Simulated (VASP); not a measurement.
# NbW (Fm-3m) in VASP: settings compared

The runs below take NbW through single point, with BLYP, r2SCAN.

All numbers are computed with VASP 6.6.1; they aren't measurements. Logs are shortened: lines on timing, memory, paths and dates and some standing lists are left out, and cuts for length are marked.

**1. The cell of the first run**

The structure is cubic, space group Fm-3m (No. 225). Conventional cell: a = 5.359 Å, b = 5.359 Å, c = 5.359 Å, α = 90.00°, β = 90.00°, γ = 90.00°. Within 3.5 Å of Nb (site symmetry m-3m) lie 6 W at 2.68 Å. W (site symmetry m-3m) has 6 Nb at 2.68 Å within 3.5 Å.

**2. Single point, BLYP**

File INCAR:

```
SYSTEM = NbW
PREC = Accurate
ENCUT = 500
EDIFF = 1E-6
ISMEAR = -1
SIGMA = 0.05
LREAL = .False.
LASPH = .True.
NELM = 120
ALGO = Normal
ISIF = 2
LWAVE = .False.
LCHARG = .False.
GGA = B5
ALDAX = 1.0
AGGAX = 1.0
AGGAC = 1.0
ALDAC = 0.0
NBANDS = 20
GGA_COMPAT = .False.
```

File KPOINTS:

```
Automatic mesh
0
Gamma
  5 5 5
  0 0 0
```

File POSCAR:

```
NbW
1.0
    0.0000000000      2.6793400000      2.6793400000
    2.6793400000      0.0000000000      2.6793400000
    2.6793400000      2.6793400000      0.0000000000
Nb W
1 1
Direct
    0.0000000000      0.0000000000      0.0000000000
    0.5000000000      0.5000000000      0.5000000000
```

Potentials or basis: VASP PAW PBE potentials, release 64 (Nb_sv, W_sv).

The run is started by

```console
> cat potpaw_PBE.64/Nb_sv/POTCAR potpaw_PBE.64/W_sv/POTCAR > POTCAR
> mpirun -np 1 vasp_std > vasp.out
```

OUTCAR:

```text
SYSTEM = NbW
   PREC = Accurate
   ENCUT = 500
   EDIFF = 1E-6
   ISMEAR = -1
   LREAL = .False.
   LASPH = .True.
   NELM = 120
   ISIF = 2
   GGA = B5

 ion  position               nearest neighbor table
   1  0.000  0.000  0.000-   2 2.68   2 2.68   2 2.68   2 2.68   2 2.68   2 2.68
   2  0.500  0.500  0.500-   1 2.68   1 2.68   1 2.68   1 2.68   1 2.68   1 2.68

  LATTYP: Found a face centered cubic cell.
 ALAT       =     5.3586800000

  Lattice vectors:

 A1 = (   0.0000000000,   2.6793400000,   2.6793400000)
 A2 = (   2.6793400000,   0.0000000000,   2.6793400000)
 A3 = (   2.6793400000,   2.6793400000,   0.0000000000)

Analysis of symmetry for initial positions (statically):
=====================================================================
 Subroutine PRICEL returns:
 Original cell was already a primitive cell.

 Routine SETGRP: Setting up the symmetry group for a
 face centered cubic supercell.

 Subroutine GETGRP returns: Found 48 space group operations
 (whereof 48 operations were pure point group operations)
 out of a pool of 48 trial point group operations.

The static configuration has the point symmetry O_h .

Analysis of symmetry for dynamics (positions and initial velocities):
=====================================================================
 Subroutine PRICEL returns:
 Original cell was already a primitive cell.

 Routine SETGRP: Setting up the symmetry group for a
 face centered cubic supercell.

 Subroutine GETGRP returns: Found 48 space group operations
 (whereof 48 operations were pure point group operations)
 out of a pool of 48 trial point group operations.

The dynamic configuration has the point symmetry O_h .

 Subroutine INISYM returns: Found 48 space group operations
 (whereof 48 operations are pure point group operations),
 and found     1 'primitive' translations

----------------------------------------------------------------------------------------

                                     Primitive cell

  volume of cell :      38.4692

  direct lattice vectors                    reciprocal lattice vectors
     0.000000000  2.679340000  2.679340000    -0.186613121  0.186613121  0.186613121
     2.679340000  0.000000000  2.679340000     0.186613121 -0.186613121  0.186613121
     2.679340000  2.679340000  0.000000000     0.186613121  0.186613121 -0.186613121

  length of vectors
     3.789158966  3.789158966  3.789158966     0.323223407  0.323223407  0.323223407

  position of ions in fractional coordinates (direct lattice)
     0.000000000  0.000000000  0.000000000
     0.500000000  0.500000000  0.500000000

  ion indices of the primitive-cell ions
   primitive index   ion index
                 1           1
                 2           2

----------------------------------------------------------------------------------------

 KPOINTS: Automatic mesh

Automatic generation of k-mesh.
 Grid dimensions read from file:
 generate k-points for:    5    5    5

 Generating k-lattice:

  Cartesian coordinates                     Fractional coordinates (reciprocal lattice)
    -0.037322624  0.037322624  0.037322624     0.200000000  0.000000000  0.000000000
     0.037322624 -0.037322624  0.037322624     0.000000000  0.200000000  0.000000000
     0.037322624  0.037322624 -0.037322624     0.000000000  0.000000000  0.200000000

  Length of vectors
     0.064644681  0.064644681  0.064644681

  Shift w.r.t. Gamma in fractional coordinates (k-lattice)
     0.000000000  0.000000000  0.000000000

 Subroutine IBZKPT returns following result:
 ===========================================

 Found     10 irreducible k-points:

 Following reciprocal coordinates:
            Coordinates               Weight
  0.000000  0.000000  0.000000      1.000000
  0.200000  0.000000  0.000000      8.000000
  0.400000  0.000000  0.000000      8.000000
  0.200000  0.200000  0.000000      6.000000
  0.400000  0.200000  0.000000     24.000000
 -0.400000  0.200000  0.000000     24.000000
 -0.200000  0.200000  0.000000     12.000000
  0.400000  0.400000  0.000000      6.000000
 -0.400000  0.400000  0.000000     12.000000
 -0.400000  0.400000  0.200000     24.000000
   k-points           NKPTS =     10   k-points in BZ     NKDIM =     10   number of bands    NBANDS=     20
   number of dos      NEDOS =    301   number of ions     NIONS =      2
   total plane-waves  NPLWV =  21952
   dimension x,y,z NGX =    28 NGY =   28 NGZ =   28
   dimension x,y,z NGXF=    56 NGYF=   56 NGZF=   56
   ions per type =               1   1
   NGX,Y,Z   is equivalent  to a cutoff of  12.28, 12.28, 12.28 a.u.
   NGXF,Y,Z  is equivalent  to a cutoff of  24.57, 24.57, 24.57 a.u.
 SYSTEM =  NbW
   PREC   = accura    normal or accurate (medium, high low for compatibility)
   ISTART =      0    job   : 0-new  1-cont  2-samecut
   ICHARG =      2    charge: 1-file 2-atom 10-const
   ISPIN  =      1    spin polarized calculation?
   LNONCOLLINEAR =      F non collinear calculations
   LSORBIT =      F    spin-orbit coupling
   LASPH  =      T    aspherical Exc in radial PAW
   ENCUT  =  500.0 eV  36.75 Ry    6.06 a.u.   6.91  6.91  6.91*2*pi/ulx,y,z
   NELM   =    120;   NELMIN=  2; NELMDL= -5     # of ELM steps
   EDIFF  = 0.1E-05   stopping-criterion for ELM
   LREAL  =      F    real-space projection
   EDIFFG = 0.1E-04   stopping-criterion for IOM
   NSW    =      0    number of steps for IOM
   IBRION =     -1    ionic relax: 0-MD 1-quasi-New 2-CG
   NFREE  =      0    steps in history (QN), initial steepest desc. (CG)
   ISIF   =      2    stress and relaxation
   ISYM   =      2    0-nonsym 1-usesym 2-fastsym
   POTIM  = 0.5000    time-step for ionic-motion
   TEBEG  =    0.0;   TEEND  =   0.0 temperature during run
   PSTRESS=    0.0 pullay stress
   NELECT =      27.0000    total number of electrons
   NUPDOWN=      -1.0000    fix difference up-down
   EMIN   =  10.00;   EMAX   =-10.00  energy-range for DOS
   EFERMI =   0.00;   METHOD = LEGACY
   ISMEAR =    -1;   SIGMA  =   0.05  broadening in eV -4-tet -1-fermi 0-gaus
   EFERMI_NEDOS =   21; number of points for ismear=-14 and -15
   IALGO  =     38    algorithm
   IMIX   =      4    mixing-type and parameters
     AMIX     =   0.40;   BMIX     =  1.00
     AMIX_MAG =   1.60;   BMIX_MAG =  1.00
  volume/ion in A,a.u.               =      19.23       129.80
  Fermi-wavevector in a.u.,A,eV,Ry     =   1.454872  2.749310 28.798825  2.116654
  Thomas-Fermi vector in A             =   2.571973
   LORBIT       =      0    0 simple, 1 ext, 2 COOP (PROOUT), +10 PAW based schemes
   GGA     = B5    functional components
   LHFCALC =     F    Hartree Fock is set to
   AEXX    =    0.0000 exact exchange contribution
   IVDW    =     0    specifies the selected vdW correction
   LEPSILON=     F    determine dielectric tensor
   LRPA    =     F    only Hartree local field effects (RPA)
 non-spin polarized calculation
  energy-cutoff  :      500.00
  volume of cell :       38.47
 maximum number of plane-waves:       990
   NGX = 13   NGY = 13   NGZ = 13

 number of electron      27.0000002 magnetization

 Free energy of the ion-electron system (eV)
  ---------------------------------------------------
  ext. energy  EPLUGINS =         0.00000000
  ---------------------------------------------------
  free energy    TOTEN  =       -18.27211506 eV

  energy without entropy =      -18.25788689  energy(sigma->0) =      -18.26500097

 E-fermi :   9.9854     XC(G=0): -11.5803

 val. band max:        9.6740032354   @ k =   0.4000   0.2000   0.0000
 cond. band min:      10.0096636130   @ k =  -0.4000   0.2000   0.0000
 fundamental gap:      0.3356603776
 Fermi energy:         9.9854154032

 k-point     1 :       0.0000    0.0000    0.0000
  band No.  band energies     occupation
      1     -63.1361      2.00000
      2     -44.4148      2.00000
      3     -27.6682      2.00000
      4     -27.6682      2.00000
      5     -27.6682      2.00000
      6     -20.5583      2.00000
[... 12 lines left out ...]
     19      17.5410      0.00000
     20      17.9001      0.00000

 k-point     2 :       0.2000    0.0000    0.0000
  band No.  band energies     occupation
      1     -63.1353      2.00000
      2     -44.4144      2.00000
      3     -27.6733      2.00000
      4     -27.6650      2.00000
      5     -27.6650      2.00000
      6     -20.6178      2.00000
[... 12 lines left out ...]
     19      15.1979      0.00000
     20      18.6076      0.00000

 k-point     3 :       0.4000    0.0000    0.0000
  band No.  band energies     occupation
      1     -63.1340      2.00000
      2     -44.4139      2.00000
      3     -27.6816      2.00000
      4     -27.6598      2.00000
      5     -27.6598      2.00000
      6     -20.7122      2.00000
[... 12 lines left out ...]
     19      12.2467      0.00000
     20      14.2631      0.00000

 k-point     4 :       0.2000    0.2000    0.0000
  band No.  band energies     occupation
      1     -63.1351      2.00000
      2     -44.4136      2.00000
      3     -27.6816      2.00000
      4     -27.6816      2.00000
      5     -27.6609      2.00000
      6     -20.6568      2.00000
[... 12 lines left out ...]
     19      17.4537      0.00000
     20      19.8481      0.00000

 k-point     5 :       0.4000    0.2000    0.0000
  band No.  band energies     occupation
      1     -63.1339      2.00000
      2     -44.4118      2.00000
      3     -27.6936      2.00000
      4     -27.6828      2.00000
      5     -27.6807      2.00000
      6     -20.6747      2.00000
[... 12 lines left out ...]
     19      14.7212      0.00000
     20      16.3949      0.00000

 k-point     6 :      -0.4000    0.2000    0.0000
  band No.  band energies     occupation
      1     -63.1335      2.00000
      2     -44.4116      2.00000
      3     -27.7094      2.00000
      4     -27.6802      2.00000
      5     -27.6670      2.00000
      6     -20.6935      2.00000
[... 12 lines left out ...]
     19      12.9717      0.00000
     20      14.7811      0.00000

 k-point     7 :      -0.2000    0.2000    0.0000
  band No.  band energies     occupation
      1     -63.1344      2.00000
      2     -44.4132      2.00000
      3     -27.6967      2.00000
      4     -27.6704      2.00000
      5     -27.6559      2.00000
      6     -20.6839      2.00000
[... 12 lines left out ...]
     19      13.8335      0.00000
     20      18.8302      0.00000

 k-point     8 :       0.4000    0.4000    0.0000
  band No.  band energies     occupation
      1     -63.1333      2.00000
      2     -44.4083      2.00000
      3     -27.7381      2.00000
      4     -27.7040      2.00000
      5     -27.7040      2.00000
      6     -20.6234      2.00000
[... 12 lines left out ...]
     19      16.7227      0.00000
     20      16.7227      0.00000

 k-point     9 :      -0.4000    0.4000    0.0000
  band No.  band energies     occupation
      1     -63.1331      2.00000
      2     -44.4082      2.00000
      3     -27.7515      2.00000
      4     -27.7000      2.00000
      5     -27.6943      2.00000
      6     -20.6157      2.00000
[... 12 lines left out ...]
     19      14.0286      0.00000
     20      14.5218      0.00000

 k-point    10 :      -0.4000    0.4000    0.2000
  band No.  band energies     occupation
      1     -63.1332      2.00000
      2     -44.4095      2.00000
      3     -27.7225      2.00000
      4     -27.7219      2.00000
      5     -27.6673      2.00000
      6     -20.6622      2.00000
[... 12 lines left out ...]
     19      13.9401      0.00000
     20      15.7328      0.00000

------------------------ aborting loop because EDIFF is reached ----------------------------------------

  FORCE on cell =-STRESS in cart. coord.  units (eV):
  Direction    XX          YY          ZZ          XY          YZ          ZX
  --------------------------------------------------------------------------------------
  -------------------------------------------------------------------------------------
  Total        1.5513931      1.5513931      1.5513931     -0.0000000      0.0000000     -0.0000000
  in kB       64.6128596     64.6128596     64.6128596     -0.0000000      0.0000000     -0.0000000
  external PRESSURE =      64.6128596 kB  Pullay stress =       0.0000000 kB

 VOLUME and BASIS-vectors are now :
 -----------------------------------------------------------------------------
  energy-cutoff  :      500.00
  volume of cell :       38.47
      direct lattice vectors                 reciprocal lattice vectors
     0.000000000  2.679340000  2.679340000    -0.186613121  0.186613121  0.186613121
     2.679340000  0.000000000  2.679340000     0.186613121 -0.186613121  0.186613121
     2.679340000  2.679340000  0.000000000     0.186613121  0.186613121 -0.186613121

 POSITION                                       TOTAL-FORCE (eV/Angst)
 -----------------------------------------------------------------------------------
      0.00000      0.00000      0.00000        -0.000000      0.000000      0.000000
      2.67934      2.67934      2.67934         0.000000     -0.000000     -0.000000
 -----------------------------------------------------------------------------------
    total drift:                                0.000000      0.000000      0.000000

  FREE ENERGIE OF THE ION-ELECTRON SYSTEM (eV)
  ---------------------------------------------------
  free  energy   TOTEN  =       -18.2721150601 eV

  energy  without entropy=      -18.2578868895  energy(sigma->0) =      -18.26500097
```

Wall time 17 s (1 thread of AMD EPYC 9R45 (Zen 5), shared host); peak memory 0.13 GiB.

Results:

```yaml
Free_energy: -18.2721 eV
Pressure: 6.5 GPa
```

Levels at points of the mesh, in eV from the Fermi level:
```tsv
k point	band 11	band 12	band 13	band 14	band 15	band 16	band 17	band 18
(0.00, 0.00, 0.00)	-3.44	-3.01	-3.01	-3.01	4.93	4.93	4.93	7.56
```

Caveat: the k points lie up to 0.41 Å⁻¹ apart; the PAW data sets were made with another functional, which shifts forces and pressure a little; spin-orbit coupling is left out, which moves the levels of the heavy elements.

**3. Single point, r2SCAN**

POSCAR is that of step 2.

File INCAR.step1:

```
PREC = Accurate
ENCUT = 550
ISMEAR = -1
SIGMA = 0.05
LREAL = False
LASPH = True
NELM = 120
NBANDS = 20
GGA = PE
ALGO = Normal
EDIFF = 1E-5
LWAVE = True
LCHARG = False
GGA_COMPAT = False
```

File INCAR.step2:

```
PREC = Accurate
ENCUT = 550
EDIFF = 1E-6
ISMEAR = -1
SIGMA = 0.05
LREAL = False
LASPH = True
NELM = 120
ALGO = Normal
ISIF = 2
LWAVE = False
LCHARG = True
METAGGA = R2SCAN
LMIXTAU = True
LELF = True
LVHAR = True
NBANDS = 20
ISTART = 1
GGA_COMPAT = False
```

File KPOINTS:

```
regular mesh
0
Gamma
  5 5 5
```

Potentials or basis: VASP PAW PBE potentials, release 64 (Nb_sv, W_sv).

The run is started by

```console
> cat potpaw_PBE.64/Nb_sv/POTCAR potpaw_PBE.64/W_sv/POTCAR > POTCAR
> cp INCAR.step1 INCAR
> mpirun -np 1 vasp_std > vasp.out
> cp INCAR.step2 INCAR
> mpirun -np 1 vasp_std > vasp.out
```

Wall time 33 s (1 thread of AMD EPYC 9R45 (Zen 5), shared host); peak memory 0.14 GiB.

It converged, with:

| Quantity | Value |
| --- | --- |
| Free energy | -73.7273 eV |
| Pressure | -2.7 GPa |

Levels at points of the mesh, in eV from the Fermi level:
```tsv
k point	band 10	band 11	band 12	band 13	band 14	band 15	band 16	band 17	band 18	band 19
(0.00, 0.00, 0.00)	-3.71	-3.71	-3.09	-3.09	-3.09	5.32	5.32	5.32	7.80	7.80
```

Caveat: the k points lie up to 0.41 Å⁻¹ apart; the PAW data sets were made with another functional, which shifts forces and pressure a little; spin-orbit coupling is left out, which moves the levels of the heavy elements.
